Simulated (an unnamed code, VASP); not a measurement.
# Ti35Mn: VASP beside the unnamed code, part 2 of 2

Aim: how closely do two programs agree when they are given the same cell, functional and k mesh?  The structure shown is the end of the VASP relaxation below.

VASP 6.6.1 and the unnamed code.

So far: The starting structure; VASP: relaxation, PBEsol.

In doubt: too few empty bands were carried, so the values of those runs are not to be relied on.

## (3) the unnamed code: single point, PBEsol

Level of this step: the unnamed code beside VASP: Kohn-Sham DFT, plane waves, PBEsol (unnamed code).

The unnamed code runs on its default PAW (the set named soft_2) files.

The same cell, functional, mesh and smearing now go to the unnamed code, which takes its cutoff from its data sets.

The input, input.yaml:

```yaml
crystal:
  lattice:
    - [8.6637891, 0.0, 0.0]
    - [-4.33189455, 7.50306145, 0.0]
    - [0.0, 0.0, 9.15942453]
  atoms:
    - { symbol: Mn, position: [7.4e-07, 9.0e-08, 0.99999963], spin: 0.6 }
    - { symbol: Ti, position: [6.9e-07, 0.99999914, 0.49999989] }
    - { symbol: Ti, position: [0.99622756, 0.3284422, 0.99999969] }
    - { symbol: Ti, position: [0.00112637, 0.33320316, 0.49999988] }
    - { symbol: Ti, position: [0.99622966, 0.66778846, 2.9e-07] }
    - { symbol: Ti, position: [0.0011285, 0.66792468, 0.5000001] }
    - { symbol: Ti, position: [0.33221032, 0.00377188, 0.99999971] }
    - { symbol: Ti, position: [0.33207513, 0.99887111, 0.50000061] }
    - { symbol: Ti, position: [0.33221149, 0.3284388, 0.99999918] }
    - { symbol: Ti, position: [0.33207552, 0.33320405, 0.50000076] }
    - { symbol: Ti, position: [0.33332871, 0.66666435, 1.9e-07] }
    - { symbol: Ti, position: [0.33332945, 0.66666496, 0.49999999] }
    - { symbol: Ti, position: [0.67156313, 0.00377493, 0.99999939] }
    - { symbol: Ti, position: [0.66679602, 0.9988735, 0.50000036] }
    - { symbol: Ti, position: [0.66666935, 0.33333382, 0.99999901] }
    - { symbol: Ti, position: [0.66666747, 0.33333246, 0.50000101] }
    - { symbol: Ti, position: [0.67156353, 0.66778973, 0.99999918] }
    - { symbol: Ti, position: [0.66679535, 0.66792346, 0.50000082] }
    - { symbol: Ti, position: [0.10912751, 0.21825789, 0.24779701] }
    - { symbol: Ti, position: [0.10912802, 0.21825857, 0.7522028] }
    - { symbol: Ti, position: [0.11126857, 0.55563418, 0.24836812] }
    - { symbol: Ti, position: [0.11126833, 0.55563398, 0.75163187] }
    - { symbol: Ti, position: [0.10912954, 0.89086958, 0.24779716], spin: 0.6 }
    - { symbol: Ti, position: [0.10912939, 0.89087004, 0.75220344] }
    - { symbol: Ti, position: [0.44583167, 0.22291449, 0.25142585] }
    - { symbol: Ti, position: [0.44583236, 0.22291566, 0.74857422] }
    - { symbol: Ti, position: [0.44436223, 0.55563409, 0.24836885] }
    - { symbol: Ti, position: [0.44436289, 0.55563354, 0.75163124] }
    - { symbol: Ti, position: [0.44436261, 0.88872926, 0.24836913] }
    - { symbol: Ti, position: [0.4443633, 0.88872998, 0.75163097] }
    - { symbol: Ti, position: [0.77708692, 0.22291829, 0.25142595] }
    - { symbol: Ti, position: [0.77708612, 0.22291822, 0.7485737] }
    - { symbol: Ti, position: [0.77708817, 0.55416881, 0.2514264] }
    - { symbol: Ti, position: [0.77708658, 0.55416793, 0.74857373] }
    - { symbol: Ti, position: [0.78174394, 0.89087267, 0.24779666], spin: 0.6 }
    - { symbol: Ti, position: [0.78174286, 0.89087204, 0.75220321], spin: 0.6 }
hamiltonian:
  xc: pbesol
  pseudopotentials: { kind: paw }
magnetization:
  spin_polarized: true
kpoints:
  mp_grid: { grid: [5, 5, 4] }
scf:
  occupations: { method: methfessel_paxton, width: 0.2 }
  n_extra_bands: 16
output:
  forces: true
  eigenvalues: true
```

On the command line:

```sh
dft run input.yaml --threads 8 --pin off --max-ram 18432MiB --backend cpu --events-out ev --progress --plain --runs-dir out
```

Numbers of over 12 decimals in the logs are rounded to 6 here.

Log:

```text
Warning: the band count 234 (scf.n_extra_bands) hosts the net moment |M| = 2.4000 μB (N_el = 435) but caps the reachable moment at 2·n_bands − N_el = 33.0000 μB, below the 263 bands that the automatic rule leaves for it — a moment growing past the seed, or the majority channel's smearing tail, pins there with fewer empty majority states than that count leaves; raise or omit scf.n_extra_bands unless the cap is intended
scf.n_extra_bands = 16 over 218 filled bands (N_el = 435.0): the run solves 234 bands
Engine: dft, aarch64-unknown-linux-gnu
Pseudopotentials: kind: paw
Pseudopotential: Mn, paw, valence charge 15, recommended cutoff 420 eV (normal), Mn.paw
Pseudopotential: Ti, paw, valence charge 12, recommended cutoff 420 eV (normal), Ti.paw
Functional definition: PBEsol
  exchange = pbesol_x
  correlation = pbesol_c
Crystal: 36 atoms, lattice volume = 595.408 Å³
Basis set: ecut = 420 eV, 11653 PW (Γ), exchange–correlation on 120×120×128 points (8 copies of the dense FFT grid, shifted against one another)
Bands: 234, of which v1, the nominal top of the filled ones, is band 218 counted from 1 (217 counted from 0)
Symmetry: 1 space group operations
Space group: P1 (ITA 1), of the structure as read, at distance tolerance 8.4e-5 Å
Magnetic group: BNS 1.1 (UNI 1), of the structure as read, at distance tolerance 8.4e-5 Å
k-points: 51 of 100 (time reversal used)
Non-local potential: Mn, projectors of the file, l = 0: 3, l = 1: 2, l = 2: 3, l = 3: 1
Non-local potential: Ti, projectors of the file, l = 0: 3, l = 1: 2, l = 2: 3, l = 3: 1
PAW form: soft (Blöchl's): semilocal exchange-correlation on the pseudo side does not see the compensation charge
PAW frozen core: Mn, regenerated for the run's functional, and the local potential with it (the file was generated under x = pbe(κ = 0.804, μ = 0.219515), c = pbe(β = 0.066725))
PAW frozen core: Ti, regenerated for the run's functional, and the local potential with it (the file was generated under x = pbe(κ = 0.804, μ = 0.219515), c = pbe(β = 0.066725))
PAW one-centre angular grid: Mn, 590 points (default); XC on 64 Gauss nodes
PAW one-centre angular grid: Ti, 590 points (default); XC on 64 Gauss nodes
Initial density: superposition of atomic densities (chi_scale 0.1, normalization cell)
Starting moments: Σ|m| = 2.4 μB on 4 of 36 sites
Initial wavefunctions: pseudopotential atomic-orbital guess
Functional: x = pbesol(κ = 0.804, μ = 0.123457), c = pbesol(β = 0.046)
SCF iter   1: F=—  HF=-90463.687814 eV  |F-HF|=—  |Δ(HF+E_count)|=         —  Δρ=3.58e-2 (↑3.38e-2 ↓3.58e-2)  dr2=2.70e1  dr2_m=9.73e-1  M=1.906 μB ∫|m|=2.449 μB  β_m=0.30  ethr=3.10e-3  ⟨swp⟩=6.5  Hψ=90668  notcnv=0
Mixer restart at iter 1: flushing history
preconditioner: auto → Kerker (q_TF=auto, 2.589 Å⁻¹)  [metal: Δε(μ)=0.003 eV  Ē_g=2.322 eV  σ=0.200 eV  W_gap=0.01  n_scr=162 (ndim 8)  ℏωp=18.5 eV  f_vac=0.000  D(μ)=35.26/eV (n_scr^D=362)]
spin=Collinear: Kerker preconditioning applied to the charge; magnetization (m = ρ↑ − ρ↓) channel mixes plain (no charge-response kernel on spin).
SCF iter   2: F=—  HF=-90457.410020 eV  |F-HF|=—  |Δ(HF+E_count)|=    6.28e0  Δρ=3.27e-2 (↑3.27e-2 ↓3.11e-2)  dr2=9.44e0  dr2_m=3.58e0  M=3.012 μB ∫|m|=3.644 μB  β_m=0.59  ethr=3.10e-3  ⟨swp⟩=2.0  Hψ=37807  notcnv=0
SCF iter   3: F=—  HF=-90454.714613 eV  |F-HF|=—  |Δ(HF+E_count)|=    2.70e0  Δρ=9.47e-3 (↑7.68e-3 ↓9.47e-3)  dr2=1.18e0  dr2_m=1.73e-1  M=2.926 μB ∫|m|=3.590 μB  β_m=0.65  ethr=2.17e-3  ⟨swp⟩=3.7  Hψ=60691  notcnv=0
SCF iter   4: F=—  HF=-90455.046551 eV  |F-HF|=—  |Δ(HF+E_count)|=   3.32e-1  Δρ=9.72e-3 (↑9.72e-3 ↓6.67e-3)  dr2=2.58e0  dr2_m=1.05e-1  M=3.331 μB ∫|m|=3.906 μB  β_m=0.58  ethr=2.72e-4  ⟨swp⟩=2.5  Hψ=43378  notcnv=0
SCF iter   5: F=—  HF=-90454.981777 eV  |F-HF|=—  |Δ(HF+E_count)|=   6.48e-2  Δρ=4.73e-3 (↑4.73e-3 ↓3.20e-3)  dr2=2.78e-1  dr2_m=4.88e-2  M=3.177 μB ∫|m|=3.866 μB  β_m=0.59  ethr=2.72e-4  ⟨swp⟩=2.1  Hψ=33204  notcnv=0
SCF iter   6: F=—  HF=-90454.985814 eV  |F-HF|=—  |Δ(HF+E_count)|=   4.04e-3  Δρ=3.64e-3 (↑1.48e-3 ↓3.64e-3)  dr2=1.03e-1  dr2_m=2.21e-2  M=3.174 μB ∫|m|=4.019 μB  β_m=0.50  ethr=6.40e-5  ⟨swp⟩=2.4  Hψ=45038  notcnv=0
SCF iter   7: F=—  HF=-90455.000920 eV  |F-HF|=—  |Δ(HF+E_count)|=   1.51e-2  Δρ=1.80e-3 (↑1.41e-3 ↓1.80e-3)  dr2=6.80e-3  dr2_m=1.30e-2  M=3.223 μB ∫|m|=4.094 μB  β_m=0.75  ethr=2.36e-5  ⟨swp⟩=2.2  Hψ=43624  notcnv=0
SCF iter   8: F=—  HF=-90455.010964 eV  |F-HF|=—  |Δ(HF+E_count)|=   1.00e-2  Δρ=1.63e-3 (↑1.12e-3 ↓1.63e-3)  dr2=4.65e-2  dr2_m=6.32e-3  M=3.239 μB ∫|m|=4.200 μB  β_m=0.75  ethr=1.56e-6  ⟨swp⟩=4.5  Hψ=49967  notcnv=0
SCF iter   9: F=—  HF=-90455.011193 eV  |F-HF|=—  |Δ(HF+E_count)|=   2.29e-4  Δρ=1.10e-3 (↑5.35e-4 ↓1.10e-3)  dr2=6.66e-3  dr2_m=3.40e-3  M=3.248 μB ∫|m|=4.251 μB  β_m=0.77  ethr=1.56e-6  ⟨swp⟩=2.3  Hψ=43051  notcnv=0
[...]
iteration 14: the input's own smearing fills from here on; a Gaussian of 0.2 eV has filled iterations ahead of it
[...]
SCF iter  17: F=—  HF=-90454.614680 eV  |F-HF|=—  |Δ(HF+E_count)|=   1.14e-3  S|Δr|=    0.00e0  Δρ=3.46e-4 (↑2.58e-4 ↓3.46e-4)  dr2=4.81e-4  dr2_m=4.26e-4  M=3.553 μB ∫|m|=4.547 μB  β_m=0.31  ethr=2.46e-8  ⟨swp⟩=5.6  Hψ=59160  notcnv=0
[...]
SCF iter  21: F=—  HF=-90454.614837 eV  |F-HF|=—  |Δ(HF+E_count)|=   9.13e-7  S|Δr|=    0.00e0  Δρ=1.45e-5 (↑1.38e-5 ↓1.45e-5)  dr2=4.11e-6  dr2_m=5.98e-7  M=3.616 μB ∫|m|=4.586 μB  β_m=0.61  ethr=2.02e-9  ⟨swp⟩=3.7  Hψ=34864  notcnv=0
SCF iter  22: F=—  HF=-90454.614837 eV  |F-HF|=—  |Δ(HF+E_count)|=   4.52e-7  S|Δr|=    0.00e0  Δρ=1.10e-5 (↑9.77e-6 ↓1.10e-5)  dr2=3.76e-6  dr2_m=1.84e-7  M=3.615 μB ∫|m|=4.586 μB  β_m=0.52  ethr=9.44e-10  ⟨swp⟩=4.0  Hψ=37062  notcnv=0
SCF iter  23: F=—  HF=-90454.614837 eV  |F-HF|=—  |Δ(HF+E_count)|=   8.03e-8  S|Δr|=    0.00e0  Δρ=4.14e-6 (↑3.65e-6 ↓4.14e-6)  dr2=2.43e-7  dr2_m=5.32e-8  M=3.615 μB ∫|m|=4.586 μB  β_m=0.76  ethr=8.64e-10  ⟨swp⟩=2.1  Hψ=29479  notcnv=0
SCF iter  24: F=—  HF=-90454.614837 eV  |F-HF|=—  |Δ(HF+E_count)|=   6.57e-8  S|Δr|=    0.00e0  Δρ=3.37e-6 (↑2.93e-6 ↓3.37e-6)  dr2=4.79e-7  dr2_m=1.41e-8  M=3.614 μB ∫|m|=4.585 μB  β_m=0.76  ethr=5.59e-11  ⟨swp⟩=10.0  Hψ=34298  notcnv=5
SCF iter  25: F=—  HF=-90454.614837 eV  |F-HF|=—  |Δ(HF+E_count)|=   5.62e-9  S|Δr|=    0.00e0  Δρ=2.51e-6 (↑2.27e-6 ↓2.51e-6)  dr2=2.01e-7  dr2_m=5.47e-9  M=3.614 μB ∫|m|=4.585 μB  β_m=0.68  ethr=5.59e-11  ⟨swp⟩=3.5  Hψ=32395  notcnv=3
SCF iter  26: F=-90454.614837 eV  HF=-90454.614837 eV  |F-HF|=3.83e-8  |Δ(HF+E_count)|=   5.65e-8  S|Δr|=    0.00e0  Δρ=1.32e-6 (↑1.29e-6 ↓1.32e-6)  dr2=4.26e-8  dr2_m=4.65e-9  M=3.614 μB ∫|m|=4.585 μB  ethr=2.30e-11  ⟨swp⟩=4.5  Hψ=67183  notcnv=0
SCF 1 converged in 26 iterations: F = -90454.614837 eV  dr2 = 4.26e-8
  greatest PAW one-centre occupation: 1.001 electrons in one spin orbital (limit 2), on the Mn atom at site 0 (counted from 0), in its partial waves of l = 1
WARN: the bands leave out some 4.684e-3 electrons a cell, over the threshold 1e-3 (by scf.eigensolver.empty_state_threshold): the first level above them, at 14.4328 eV, would hold -3.685e-3 of 1 at k-index 39 (spin ↑), k = (0.4000, 0.4000, 0.0000) — raise scf.n_extra_bands (try 263 bands in all)
this state was not tested for a lower state beside it, because cold or Methfessel-Paxton smearing, or corrected tetrahedra, fill the levels in a way that the test cannot read (fill_not_monotonic; see scf.lower_state_search)
SCF converged after 26 iterations
Magnetization: 3.6142 μB (219.3071 up, 215.6929 down)
Absolute magnetization: 4.6500 μB (∫|ρ↑−ρ↓|, with the PAW one-centre terms)
Spin contamination: 1.2746 ħ² per cell (⟨S²⟩ above its minimum at these occupations)
Per-site moments (μB) at R_I (Å): [(2.894478, 1.154496), (0.067975, 1.168037), (0.016508, 1.160295), (0.036911, 1.167435), (0.016501, 1.160298), (0.036909, 1.167435), (0.016494, 1.160297), (0.036909, 1.167443), (0.016497, 1.160297), (0.036912, 1.167444), (0.00307818, 1.163162), (0.000457687, 1.173135), (0.016494, 1.160295), (0.036904, 1.167442), (0.00560631, 1.170278), (-0.00516936, 1.161547), (0.016492, 1.160298), ( [...]
Free energy (F): -90454.614837 eV
Harris-Foulkes:  -90454.614837 eV  (|F-HF|=3.83e-8)
Internal energy: -90454.688320 eV  (E = F + TS)
E sigma→0 (E₀):  -90454.633208 eV
Entropy (-TS):   0.073484 eV (2.041 meV/atom)
Fermi energy:    13.988721 eV
--- Per-component energies (eV) ---
  E_band       = -5441.733669
  E_kinetic    = 9865.720682
  E_local      = -29688.631130  (includes V_loc(G=0)·N_el)
  E_nonlocal   = 573.582328
  E_hartree    = 12244.986394
  E_xc         = -3507.243687
  E_vxc        = -4410.893406  (∫ρ·V_xc dr)
  E_paw        = -37061.253919  (= ΣΔE_a)
  E_vpaw       = -6271.481692  (= ΣTr[D̂ρ^β])
  E_aug_tail   = 0.003711  (compensation charges beyond the density's cutoff)
  E_ewald      = -42886.900800
  E_core_change = 5.048101  (= ΣΔE_core)
  E_smearing   = 0.073484  (= −TS)
  E_closure    = 0.000000  (closes the sum)
  Σ components = -90454.614837   (vs F -90454.614837, Δ=0.00e0)
--- Forces (eV/Å), atoms counted from 1 ---
  atom   1  Mn    -0.00001385     0.00002573     0.00000818
  atom   2  Ti    -0.00004673     0.00002679     0.00002190
  atom   3  Ti    -0.00358034    -0.01245702     0.00000633
  atom   4  Ti     0.00272413     0.01987483     0.00000510
  atom   5  Ti    -0.01263094     0.00297114    -0.00003683
  atom   6  Ti     0.01849959    -0.00768514     0.00002919
  atom   7  Ti    -0.00874693     0.00944357     0.00001341
  atom   8  Ti     0.01584890    -0.01214889    -0.00001416
  atom   9  Ti     0.00372938    -0.01232330     0.00007001
  atom  10  Ti    -0.00263127     0.01980195    -0.00006427
  atom  11  Ti     0.00024435     0.00015347    -0.00004296
  atom  12  Ti     0.00017367     0.00005606     0.00003310
  atom  13  Ti     0.00875663     0.00922920     0.00004744
  atom  14  Ti    -0.01583098    -0.01233849    -0.00004005
  atom  15  Ti    -0.00017028     0.00000584     0.00008521
  atom  16  Ti    -0.00008530     0.00005400    -0.00009473
  atom  17  Ti     0.01240768     0.00289904     0.00007745
  atom  18  Ti    -0.01854905    -0.00761926    -0.00007067
  atom  19  Ti     0.00011307     0.00346411    -0.02221029
  atom  20  Ti     0.00007117     0.00341189     0.02219766
  atom  21  Ti     0.00533737     0.00307744     0.00860554
  atom  22  Ti     0.00533242     0.00310183    -0.00860050
  atom  23  Ti     0.00294432    -0.00164107    -0.02217569
  atom  24  Ti     0.00293122    -0.00166830     0.02215692
[...]
atom  29  Ti     0.00015158    -0.00606840     0.00842320
  atom  30  Ti     0.00012370    -0.00612472    -0.00842388
  atom  31  Ti     0.00521769    -0.00323371    -0.00202130
  atom  32  Ti     0.00529328    -0.00323436     0.00202992
  atom  33  Ti    -0.00028150     0.00613837    -0.00202560
  atom  34  Ti    -0.00017747     0.00622429     0.00202824
  atom  35  Ti    -0.00307646    -0.00183876    -0.02213452
  atom  36  Ti    -0.00302184    -0.00178014     0.02211898
  max |Σ_I F_I| component: 1.54e-6 eV/Å
--- Band table (eV; the first three rows and the last of 102) ---
  k-point 0 ↑: bands = [... 214 lower, 13.6932, 13.6932, 13.7877, 13.7885, 13.8640, 14.0554, 14.0931, 14.0931, ... 12 higher]
  k-point 1 ↑: bands = [... 214 lower, 13.7722, 13.7722, 13.8158, 13.8489, 13.8694, 14.0275, 14.0971, 14.0971, ... 12 higher]
  k-point 2 ↑: bands = [... 214 lower, 13.8125, 13.8204, 13.8204, 13.9336, 13.9765, 14.0412, 14.0437, 14.1278, ... 12 higher]
  k-point 50 ↓: bands = [... 214 lower, 13.7764, 13.9974, 14.0747, 14.1283, 14.1409, 14.1528, 14.1848, 14.1954, ... 12 higher]
```

Elapsed: 40 min, on 8 threads of Arm Neoverse N1, shared host; peak memory 13 GiB; 5.1 h of CPU time.

In the SCF lines HF is the Harris–Foulkes energy and dr2 the Hartree energy of the density residual, in eV; the loop may stop once dr2 is under the threshold and the program's other checks hold. Hψ counts applications of the Hamiltonian.

## (4) Differences

Known differences besides the PAW data sets themselves: the data sets hold 435 valence electrons in the unnamed code (default PAW (the set named soft_2) files) and 147 in VASP; the cutoff is 420 eV in the unnamed code and 300 eV in VASP (PREC = Normal, projectors in real space); the unnamed code makes its cores anew for this functional, VASP keeps those of its PBE data sets; site moments are counted in spheres of each program's own size. Total energies have different zeros and are not compared.

Both answers:

| quantity | unnamed code | VASP | difference |
| --- | --- | --- | --- |
| total moment (μB) | 3.61 | 3.63 | -0.02 |
| moment on Mn1 (μB) | 2.89 | 2.87 | +0.02 |
| moment on Ti2 (μB) | 0.07 | 0.09 | -0.02 |

At this near-relaxed geometry the largest component of a force difference is 11 meV/Å.

## (5) Results

```yaml
difference_in_moment_on_mn1_single_point_pbesol: 0.020 μB
```

The difference in moment on Mn1 is 0.020 μB (single point, PBEsol). Differences of this kind measure data sets and numerical settings, not the functional's error against experiment.

[Lines on the potential files, build, host, timing and source positions are cut from VASP's logs without a mark.]

[Logs are printed without paths, hosts, clocks, repeated set-up lines and the standing remarks that a program may print on its own settings, such as how far it seeks lower states.]

[Hosts, paths, dates, database ids (printed as entryN), source tags and the programs' standing remarks are cut or masked in the printed files.]
